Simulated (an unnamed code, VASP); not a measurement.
# Si3H (Si(100), buckled dimers): VASP beside the unnamed code

Wanted: the spread between two codes on one cell, functional and k mesh.

Program: the unnamed code. Level of theory: plane waves, with VASP 6.6.1 beside it; single point at PBE and single point at LDA. Results are calculated unless marked as measured.

## (1) The structure

The cell holds 32 atoms: 24 Si and 8 H. Its edges and angles: a = 7.707 Å, b = 7.707 Å, c = 25.549 Å, α = 90.0°, β = 90.0°, γ = 90.0°. It derives from Si. As first built, before any earlier steps moved the atoms: six layers of Si with buckled dimers on top and H below. Vacuum lies along c.

## (2) VASP: single point, PBE

A single point gives forces, pressure and levels at one fixed geometry, so differences don't come from the geometry; what else differs is listed under the comparison.

Lines of VASP's logs that name or quote its potential files are left out.

Input file INCAR:

```
SYSTEM = Si3H
PREC = Normal
ENCUT = 400
EDIFF = 1E-05
NELM = 120
ISMEAR = 0
SIGMA = 0.05
LREAL = Auto
ALGO = Fast
GGA = PE
NBANDS = 80
LORBIT = 11
LWAVE = .FALSE.
LCHARG = .FALSE.
KPAR = 4
NCORE = 2
IDIPOL = 3
LDIPOL = .TRUE.
DIPOL = 0.5 0.5 0.422
```

Input file POSCAR:

```
Si3H
1.0
    7.7074639149      0.0000000000      0.0000000000
    0.0000000000      7.7074639149      0.0000000000
    0.0000000000      0.0000000000     25.5491610000
Si H
24 8
Direct
    0.0000000000      0.0000000000      0.3328003600
    0.5000000000      0.0000000000      0.3328003600
    0.0000000000      0.5000000000      0.3328003600
    0.5000000000      0.5000000000      0.3328003600
    0.2500000000      0.0000000000      0.3861289200
    0.7500000000      0.0000000000      0.3861289200
    0.2500000000      0.5000000000      0.3861289200
    0.7500000000      0.5000000000      0.3861289200
    0.2500000000      0.2488036913      0.4362797704
    0.7500000000      0.2511963087      0.4362797704
    0.2500000000      0.7487520442      0.4419481890
    0.7500000000      0.7512479558      0.4419481890
    0.0000000000      0.2500000000      0.4874672514
    0.5000000000      0.2500000000      0.4874672514
    0.0000000000      0.7500000000      0.4970388259
    0.5000000000      0.7500000000      0.4970388259
    0.0147631589      0.0119502584      0.5466138820
    0.4852368411      0.0119502584      0.5466138820
    0.9852368411      0.4880497416      0.5466138820
    0.5147631589      0.4880497416      0.5466138820
    0.2500000000      0.0808230781      0.6039198856
    0.7500000000      0.1269800004      0.5757126555
    0.2500000000      0.3730199996      0.5757126555
    0.7500000000      0.4191769219      0.6039198856
    0.0000000000      0.1430561400      0.2935517100
    0.0000000000      0.8569438600      0.2935517100
    0.5000000000      0.1430561400      0.2935517100
    0.5000000000      0.8569438600      0.2935517100
    0.0000000000      0.6430561400      0.2935517100
    0.0000000000      0.3569438600      0.2935517100
    0.5000000000      0.6430561400      0.2935517100
    0.5000000000      0.3569438600      0.2935517100
```

Input file KPOINTS:

```
Automatic mesh
0
Gamma
3 3 1
0 0 0
```

The projector-augmented-wave data sets are Si and H (PBE family, release 64).

On the command line:

```bash
> mpirun -np 8 vasp_std
```

Numbers of over 12 decimals in the logs are rounded to 6 here.

The program printed:

```text
[banner, memory and clock lines left out]
running    8 mpi-ranks, on    1 nodes
[...]
LDA part: xc-table for (Slater+PW92), standard interpolation
 POSCAR, INCAR and KPOINTS ok, starting setup
[...]
entering main loop
       N       E                     dE             d eps       ncg     rms          rms(c)
DAV:   1     0.454277605564E+03    0.45428E+03   -0.28554E+04   640   0.763E+02
DAV:   2    -0.101201444413E+03   -0.55548E+03   -0.53452E+03   904   0.162E+02
DAV:   3    -0.154131826115E+03   -0.52930E+02   -0.52199E+02   736   0.503E+01
DAV:   4    -0.155951712762E+03   -0.18199E+01   -0.18137E+01   944   0.113E+01
[...]
RMM:  21    -0.150538650363E+03   -0.28649E-04   -0.14522E-06   438   0.285E-03    0.682E-04
RMM:  22    -0.150538668132E+03   -0.17769E-04   -0.10194E-06   374   0.249E-03    0.503E-04
RMM:  23    -0.150538673676E+03   -0.55442E-05   -0.44579E-07   302   0.213E-03
   1 F= -.15053867E+03 E0= -.15053864E+03  d E =-.733778E-04
```

From OUTCAR (step 2):

```text
  Total        1.0996471     11.0008799     -1.6833727      0.0000000      0.0000000      0.0000000
  in kB        1.1608183     11.6128379     -1.7770155      0.0000000      0.0000000      0.0000000
  external PRESSURE =       3.6655469 kB  Pullay stress =       0.0000000 kB

 POSITION                                       TOTAL-FORCE (eV/Angst)
 -----------------------------------------------------------------------------------
      0.00000      0.00000      8.50277         0.003000     -0.161396     -0.375548
      3.85373      0.00000      8.50277        -0.003000     -0.161396     -0.375548
      0.00000      3.85373      8.50277        -0.003000      0.161396     -0.375548
      3.85373      3.85373      8.50277         0.003000      0.161396     -0.375548
      1.92687      0.00000      9.86527        -0.000000     -0.485672     -0.354493
      5.78060      0.00000      9.86527        -0.000000     -0.313645     -0.333628
      1.92687      3.85373      9.86527        -0.000000      0.313645     -0.333628
      5.78060      3.85373      9.86527        -0.000000      0.485672     -0.354493
      1.92687      1.91765     11.14658        -0.000000      0.005903     -0.026641
      5.78060      1.93609     11.14658        -0.000000     -0.005903     -0.026641
      1.92687      5.77098     11.29141        -0.000000      0.004839     -0.029083
      5.78060      5.79022     11.29141        -0.000000     -0.004839     -0.029083
      0.00000      1.92687     12.45438        -0.000000      0.000000      0.150295
      3.85373      1.92687     12.45438        -0.000000      0.000000      0.150295
[...]
-----------------------------------------------------------------------------------
    total drift:                                0.000000     -0.000000      0.183016

  FREE ENERGIE OF THE ION-ELECTRON SYSTEM (eV)
  ---------------------------------------------------
  free  energy   TOTEN  =      -150.5386736763 eV

  energy  without entropy=     -150.5386002985  energy(sigma->0) =     -150.53863699

[... 3 further parts left out ...]
[key lines of the parts left out:]
E-fermi :  -1.5000
```

The gap is read on the k-mesh alone, so it is an upper bound where the band edges lie off the mesh.

## (3) the unnamed code: single point, PBE

The unnamed code runs on its default PAW (the set named soft_2) files.

The same cell, functional, mesh and smearing now go to the unnamed code, which takes its cutoff from its data sets.

Input file input.yaml:

```yaml
crystal:
  lattice:
    - [7.7074639149, 0.0, 0.0]
    - [0.0, 7.7074639149, 0.0]
    - [0.0, 0.0, 25.549161]
  atoms:
    - { symbol: Si, position: [0.0, 0.0, 0.33280036] }
    - { symbol: Si, position: [0.5, 0.0, 0.33280036] }
    - { symbol: Si, position: [0.0, 0.5, 0.33280036] }
    - { symbol: Si, position: [0.5, 0.5, 0.33280036] }
    - { symbol: Si, position: [0.25, 0.0, 0.38612892] }
    - { symbol: Si, position: [0.75, 0.0, 0.38612892] }
    - { symbol: Si, position: [0.25, 0.5, 0.38612892] }
    - { symbol: Si, position: [0.75, 0.5, 0.38612892] }
    - { symbol: Si, position: [0.25, 0.2488036913, 0.4362797704] }
    - { symbol: Si, position: [0.75, 0.2511963087, 0.4362797704] }
    - { symbol: Si, position: [0.25, 0.7487520442, 0.441948189] }
    - { symbol: Si, position: [0.75, 0.7512479558, 0.441948189] }
    - { symbol: Si, position: [0.0, 0.25, 0.4874672514] }
    - { symbol: Si, position: [0.5, 0.25, 0.4874672514] }
    - { symbol: Si, position: [0.0, 0.75, 0.4970388259] }
    - { symbol: Si, position: [0.5, 0.75, 0.4970388259] }
    - { symbol: Si, position: [0.0147631589, 0.0119502584, 0.546613882] }
    - { symbol: Si, position: [0.4852368411, 0.0119502584, 0.546613882] }
    - { symbol: Si, position: [0.9852368411, 0.4880497416, 0.546613882] }
    - { symbol: Si, position: [0.5147631589, 0.4880497416, 0.546613882] }
    - { symbol: Si, position: [0.25, 0.0808230781, 0.6039198856] }
    - { symbol: Si, position: [0.75, 0.1269800004, 0.5757126555] }
    - { symbol: Si, position: [0.25, 0.3730199996, 0.5757126555] }
    - { symbol: Si, position: [0.75, 0.4191769219, 0.6039198856] }
    - { symbol: H, position: [0.0, 0.14305614, 0.29355171] }
    - { symbol: H, position: [0.0, 0.85694386, 0.29355171] }
    - { symbol: H, position: [0.5, 0.14305614, 0.29355171] }
    - { symbol: H, position: [0.5, 0.85694386, 0.29355171] }
    - { symbol: H, position: [0.0, 0.64305614, 0.29355171] }
    - { symbol: H, position: [0.0, 0.35694386, 0.29355171] }
    - { symbol: H, position: [0.5, 0.64305614, 0.29355171] }
    - { symbol: H, position: [0.5, 0.35694386, 0.29355171] }
hamiltonian:
  xc: pbe
  pseudopotentials: { kind: paw }
kpoints:
  mp_grid: { grid: [3, 3, 1] }
scf:
  occupations: { method: gaussian, width: 0.05 }
  n_extra_bands: 12
efield:
  axis: 3
  dipole_correction: true
  ramp_width: 0.04
output:
  forces: true
  eigenvalues: true
```

On the command line:

```bash
> dft run input.yaml --threads 8 --pin off --max-ram 18432MiB --backend cpu --events-out ev --progress --plain --runs-dir out
```

The program printed:

```text
scf.n_extra_bands = 12 over 52 filled bands (N_el = 104.0): the run solves 64 bands
Engine: dft, aarch64-unknown-linux-gnu
Pseudopotentials: kind: paw
Pseudopotential: Si, paw, valence charge 4, recommended cutoff 420 eV (normal), Si.paw
Pseudopotential: H, paw, valence charge 1, recommended cutoff 420 eV (normal), H.paw
Functional definition: PBE
  parameter kappa = 0.804
  parameter beta = 0.066725
  exchange = pbe_x(kappa = kappa, mu = beta*pi^2/3)
  correlation = pbe_c(beta = beta)
Crystal: 32 atoms, lattice volume = 1517.748 Å³
Basis set: ecut = 420 eV, 29649 PW (Γ), exchange–correlation on 108×108×360 points (8 copies of the dense FFT grid, shifted against one another)
Bands: 64, of which v1, the nominal top of the filled ones, is band 52 counted from 1 (51 counted from 0)
Symmetry: 4 space group operations
Space group: Pma2 (ITA 28), of the structure as read, at distance tolerance 1.1e-4 Å
k-points: 4 of 9
Non-local potential: Si, projectors of the file, l = 0: 2, l = 1: 2, l = 2: 2
Non-local potential: H, projectors of the file, l = 0: 2, l = 1: 1
PAW form: soft (Blöchl's): semilocal exchange-correlation on the pseudo side does not see the compensation charge
PAW one-centre angular grid: Si, 110 points (default); XC on 64 Gauss nodes
PAW one-centre angular grid: H, 110 points (default); XC on 64 Gauss nodes
Initial density: superposition of atomic densities (neutral atoms: chi_scale 0, normalization atom), corrected by the library's trained network
Initial wavefunctions: pseudopotential atomic-orbital guess
Functional: x = pbe(κ = 0.804, μ = 0.219515), c = pbe(β = 0.066725)
SCF iter   1: F=—  HF=-15379.744569 eV  |F-HF|=—  |Δ(HF+E_count)|=         —  Δρ=2.30e-3  dr2=3.46e-1  ethr=1.77e-3  p=-0.126 e·Å  D=-1.50e-2 V/Å  ΔV_dip=0.38 eV  dr2_dipole=5.85e-2  V_vac-E_F(+/−)=4.98/4.60 eV  ⟨swp⟩=9.2  Hψ=1503  notcnv=0  defer=2
efield: sawtooth ramp at fractional position 0.9287 (placed from the atoms, in the widest stretch of the axis that holds none; the zero of the levels goes with the place), width 0.0400; the density the first Hamiltonian is built on has a dipole p = -0.126 e·Å; the dipole correction subtracts the counter field D = -1.50e-2 V/Å, which shifts the + side's vacuum level by +0.38 eV against the − side's; the planar-averaged density in the ramp window peaks in size at 5.4e-6 e/Å³
preconditioner: auto → Resta (q_TF=auto, 1.745 Å⁻¹)  ε∞=3.0  [insulator: Δε(μ)=0.316 eV  Ē_g=6.868 eV  σ=0.050 eV  W_gap=1.00  n_scr=130 (ndim 8)  ℏωp=9.7 eV  f_vac=0.578  D(μ)=0.00/eV (n_scr^D=0)  ε∞_Penn≈3.0  vacuum switching on, ρ_ref=3.4e-3 e/Å³]
SCF iter   2: F=—  HF=-15379.712857 eV  |F-HF|=—  |Δ(HF+E_count)|=   3.17e-2  Δρ=1.22e-3  dr2=1.18e-1  ethr=3.33e-4  p=0.032 e·Å  D=3.85e-3 V/Å  ΔV_dip=-0.10 eV  dr2_dipole=3.50e-2  V_vac-E_F(+/−)=4.98/5.08 eV  ⟨swp⟩=4.8  Hψ=513  notcnv=0  defer=30
SCF iter   3: F=—  HF=-15379.703896 eV  |F-HF|=—  |Δ(HF+E_count)|=   8.96e-3  Δρ=7.41e-4  dr2=2.63e-2  ethr=1.14e-4  p=-0.062 e·Å  D=-7.39e-3 V/Å  ΔV_dip=0.19 eV  dr2_dipole=7.38e-3  V_vac-E_F(+/−)=5.04/4.85 eV  ⟨swp⟩=3.2  Hψ=347  notcnv=0  defer=30
SCF iter   4: F=—  HF=-15379.703753 eV  |F-HF|=—  |Δ(HF+E_count)|=   1.44e-4  Δρ=3.99e-4  dr2=6.53e-3  ethr=2.53e-5  p=-0.026 e·Å  D=-3.15e-3 V/Å  ΔV_dip=0.08 eV  dr2_dipole=1.55e-4  V_vac-E_F(+/−)=5.00/4.92 eV  ⟨swp⟩=2.0  Hψ=312  notcnv=0  defer=30
SCF iter   5: F=—  HF=-15379.703868 eV  |F-HF|=—  |Δ(HF+E_count)|=   1.15e-4  Δρ=1.26e-4  dr2=5.08e-4  ethr=6.28e-6  p=-0.028 e·Å  D=-3.30e-3 V/Å  ΔV_dip=0.08 eV  dr2_dipole=1.75e-6  V_vac-E_F(+/−)=5.01/4.93 eV  ⟨swp⟩=2.2  Hψ=340  notcnv=0  defer=30
SCF iter   6: F=—  HF=-15379.704028 eV  |F-HF|=—  |Δ(HF+E_count)|=   1.60e-4  Δρ=3.64e-5  dr2=2.85e-5  ethr=4.89e-7  p=-0.027 e·Å  D=-3.22e-3 V/Å  ΔV_dip=0.08 eV  dr2_dipole=1.01e-7  V_vac-E_F(+/−)=5.01/4.93 eV  ⟨swp⟩=2.2  Hψ=427  notcnv=0  defer=30
SCF iter   7: F=—  HF=-15379.704196 eV  |F-HF|=—  |Δ(HF+E_count)|=   1.68e-4  Δρ=9.65e-6  dr2=3.97e-6  ethr=2.74e-8  p=-0.026 e·Å  D=-3.12e-3 V/Å  ΔV_dip=0.08 eV  dr2_dipole=2.82e-8  V_vac-E_F(+/−)=5.01/4.93 eV  ⟨swp⟩=2.2  Hψ=407  notcnv=0  defer=30
SCF iter   8: F=—  HF=-15379.704197 eV  |F-HF|=—  |Δ(HF+E_count)|=   1.19e-6  Δρ=3.28e-6  dr2=2.78e-7  ethr=3.82e-9  p=-0.026 e·Å  D=-3.10e-3 V/Å  ΔV_dip=0.08 eV  dr2_dipole=1.28e-8  V_vac-E_F(+/−)=5.01/4.93 eV  ⟨swp⟩=2.0  Hψ=367  notcnv=0  defer=30
SCF iter   9: F=-15379.704197 eV  HF=-15379.704197 eV  |F-HF|=4.06e-9  |Δ(HF+E_count)|=   1.69e-7  Δρ=8.32e-7  dr2=2.21e-8  ethr=9.62e-11  p=-0.026 e·Å  D=-3.08e-3 V/Å  ΔV_dip=0.08 eV  dr2_dipole=6.99e-11  V_vac-E_F(+/−)=5.01/4.93 eV  ⟨swp⟩=17.8  Hψ=1561  notcnv=0
SCF 1 converged in 9 iterations: F = -15379.704197 eV  dr2 = 2.21e-8
  greatest PAW one-centre occupation: 0.676 electrons in one spin orbital (limit 2), on the Si atom at site 23 (counted from 0), in its partial waves of l = 0
SCF converged after 9 iterations
Free energy (F): -15379.704197 eV
Harris-Foulkes:  -15379.704197 eV  (|F-HF|=4.06e-9)
Internal energy: -15379.704100 eV  (E = F + TS)
E sigma→0 (E₀):  -15379.704149 eV
Entropy (-TS):   -0.000097 eV (-0.003 meV/atom)
Fermi energy:    -1.360185 eV
Dipole field:    D = -0.003075 V/Å  (p = -0.025793 e·Å, saw-weighted, corrected)
Work function:   Φ+ = 5.0119 eV   Φ− = 4.9333 eV
Levels:          The Fermi level and band energies are counted from a zero that moves with the ramp; work functions are not
--- Per-component energies (eV) ---
  E_band       = -637.877445
  E_kinetic    = 1068.052868
  E_local      = -31230.132725  (includes V_loc(G=0)·N_el)
  E_nonlocal   = 636.462737
  E_hartree    = 15078.211450
  E_xc         = -1390.048533
  E_vxc        = -1205.309875  (∫ρ·V_xc dr)
  E_paw        = -12309.715573  (= ΣΔE_a)
  E_vpaw       = -63.390405  (= ΣTr[D̂ρ^β])
  E_aug_tail   = -0.009694  (compensation charges beyond the density's cutoff)
  E_efield     = 0.000040  (sawtooth field / dipole correction)
  E_vefield    = 0.021097  (∫n·V_field dr)
  E_ewald      = 12767.475330
  E_smearing   = -0.000097  (= −TS)
  E_closure    = -0.000000  (closes the sum)
  Σ components = -15379.704197   (vs F -15379.704197, Δ=0.00e0)
--- Forces (eV/Å), atoms counted from 1 ---
  atom   1  Si     0.00287690    -0.16110877    -0.38292750
  atom   2  Si    -0.00287690    -0.16110877    -0.38292750
  atom   3  Si    -0.00287690     0.16110877    -0.38292750
  atom   4  Si     0.00287690     0.16110877    -0.38292750
  atom   5  Si     0.00000000    -0.48755795    -0.37050114
  atom   6  Si     0.00000000    -0.31515900    -0.34995230
  atom   7  Si     0.00000000     0.31515900    -0.34995230
  atom   8  Si     0.00000000     0.48755795    -0.37050114
  atom   9  Si     0.00000000    -0.00400338    -0.02638418
  atom  10  Si     0.00000000     0.00400338    -0.02638418
  atom  11  Si     0.00000000     0.00973397    -0.03660116
  atom  12  Si     0.00000000    -0.00973397    -0.03660116
  atom  13  Si    -0.00000000     0.00000000     0.16055180
  atom  14  Si     0.00000000     0.00000000     0.16055180
  atom  15  Si     0.00000000    -0.00000000     0.00276557
  atom  16  Si     0.00000000     0.00000000     0.00276557
  atom  17  Si    -0.00869049     0.04684320     0.09115900
  atom  18  Si     0.00869049     0.04684320     0.09115900
  atom  19  Si     0.00869049    -0.04684320     0.09115900
  atom  20  Si    -0.00869049    -0.04684320     0.09115900
  atom  21  Si     0.00000000     0.05306637     0.08843937
  atom  22  Si     0.00000000     0.11395457    -0.07273712
  atom  23  Si     0.00000000    -0.11395457    -0.07273712
  atom  24  Si     0.00000000    -0.05306637     0.08843937
  atom  25  H      0.00498913     0.10613132     0.31342257
  atom  26  H     -0.01120721    -0.08604038     0.28056681
  atom  27  H     -0.00498913     0.10613132     0.31342257
  atom  28  H      0.01120721    -0.08604038     0.28056681
  atom  29  H      0.01120721     0.08604038     0.28056681
  atom  30  H     -0.00498913    -0.10613132     0.31342257
  atom  31  H     -0.01120721     0.08604038     0.28056681
  atom  32  H      0.00498913    -0.10613132     0.31342257
  max |Σ_I F_I| component: 4.52e-5 eV/Å
--- Band table (eV) ---
  k-point 0: bands = [... 48 lower, -2.0281, -1.9929, -1.7518, -1.7285, -1.2574, -0.4035, -0.3388, -0.2437, ... 8 higher]
  k-point 1: bands = [... 48 lower, -1.9968, -1.8272, -1.6836, -1.6423, -1.1406, -0.3963, 0.1711, 0.3311, ... 8 higher]
  k-point 2: bands = [... 48 lower, -2.1137, -2.0401, -1.9127, -1.5639, -0.6310, -0.4789, 0.1632, 0.3573, ... 8 higher]
  k-point 3: bands = [... 48 lower, -2.4733, -2.4275, -1.7798, -1.4774, -0.4621, -0.2812, 0.4734, 0.6702, ... 8 higher]
```

Wall time 11 s (8 threads of Arm Neoverse N1, shared host); peak memory 2.2 GiB; 85 s of CPU time.

## (4) Side by side

Known differences besides the PAW data sets themselves: the cutoff is 420 eV in the unnamed code and 400 eV in VASP (PREC = Normal, projectors in real space); VASP leaves aspherical gradient terms in its spheres out (LASPH is not set), the unnamed code keeps them. Total energies have different zeros and are not compared.

Both answers:

```
              quantity  unnamed  VASP  difference
gap on the k mesh (eV)   0.220  0.226      -0.006
```

Forces on 10 of the 32 atoms, picked by the larger force of the two programs (eV/Å; atoms numbered as in POSCAR):

```
atom         unnamed x, y, z            VASP x, y, z
 Si1   0.003, -0.161, -0.383   0.003, -0.161, -0.376
 Si2  -0.003, -0.161, -0.383  -0.003, -0.161, -0.376
 Si3   -0.003, 0.161, -0.383   -0.003, 0.161, -0.376
 Si4    0.003, 0.161, -0.383    0.003, 0.161, -0.376
 Si5   0.000, -0.488, -0.371   0.000, -0.486, -0.354
 Si6   0.000, -0.315, -0.350   0.000, -0.314, -0.334
 Si7    0.000, 0.315, -0.350    0.000, 0.314, -0.334
 Si8    0.000, 0.488, -0.371    0.000, 0.486, -0.354
 H27    -0.005, 0.106, 0.313    -0.005, 0.105, 0.313
 H32    0.005, -0.106, 0.313    0.005, -0.105, 0.313
```

The forces differ by 5.9 meV/Å r.m.s., which is 3.5 % of the r.m.s. force of 0.17 eV/Å (both taken over all components).

(Continued in part 2 of 2.)

[Lines on the potential files, build, host, timing and source positions are cut from VASP's logs without a mark.]

[Logs are printed without paths, hosts, clocks, repeated set-up lines and the standing remarks that a program may print on its own settings, such as how far it seeks lower states.]

[Hosts, paths, dates, database ids (printed as entryN), source tags and the programs' standing remarks are cut or masked in the printed files.]
